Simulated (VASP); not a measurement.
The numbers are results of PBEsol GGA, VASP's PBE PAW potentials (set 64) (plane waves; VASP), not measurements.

A VASP calculation is set up with these files.

File POSCAR:
```
HgS
1
   -0.0000000000     2.9443736495     2.9443736495
    2.9443736495     0.0000000000     2.9443736495
    2.9443736495     2.9443736495    -0.0000000000
Hg S
1 1
Direct
  0.0000000000   0.0000000000   0.0000000000
  0.7500000000   0.7500000000   0.7500000000
```

### INCAR
```
! general
SYSTEM  = HgS
PREC    = Accurate
ENCUT   = 480   ! plane-wave cut-off (eV)
LREAL   = .FALSE.
LASPH   = .TRUE.

! electronic loop
EDIFF   = 1E-6   ! SCF stop (eV)
NELM    = 100   ! most electronic steps
ALGO    = Normal   ! blocked Davidson
LMAXMIX = 6   ! l cut-off of mixed one-centre charges

! smearing
ISMEAR  = 1
SIGMA   = 0.1

! functional
GGA     = PS

! ions
IBRION  = 2   ! conjugate gradients
NSW     = 60
ISIF    = 3   ! ions, shape and volume
EDIFFG  = -0.01

! output
LWAVE   = .FALSE.
LCHARG  = .FALSE.
```

### KPOINTS
```
Automatic
0
gamma
10 10 10
```

POTCAR, in this order: Hg S (PBE.64 set). Program: vasp_std.

Unless said otherwise, spin-orbit coupling is left out, though it shifts the bands of the heavy elements here.

What does the run give for the energy per atom (σ→0), band gap (on the k-mesh)?

The energy per atom (σ→0) comes out as -2.639 eV/atom and the band gap (on the k-mesh) is none (metal, semimetal or under 0.01 eV).

**OSZICAR**
```
...
DAV:   7    -0.528201043716E+01    0.10642E-01   -0.16115E-01  1252   0.343E+00    0.345E+00
DAV:   8    -0.527851823591E+01    0.34922E-02   -0.20105E-02  1342   0.209E+00    0.242E-01
DAV:   9    -0.527813139395E+01    0.38684E-03   -0.23671E-03  1417   0.835E-01    0.655E-02
DAV:  10    -0.527815081012E+01   -0.19416E-04   -0.19519E-04  1327   0.143E-01    0.640E-02
DAV:  11    -0.527815298663E+01   -0.21765E-05   -0.70079E-06  1452   0.222E-02    0.543E-02
DAV:  12    -0.527815926404E+01   -0.62774E-05   -0.16129E-05  1262   0.546E-02    0.250E-02
DAV:  13    -0.527815859210E+01    0.67194E-06   -0.47932E-06  1402   0.165E-02
   1 F= -.52781586E+01 E0= -.52782256E+01  d E =-.527816E+01
```

The compound is HgS in the zinc blende structure, metacinnabar; cinnabar is the stable form. It was relaxed first. The start is the result of an earlier pass.
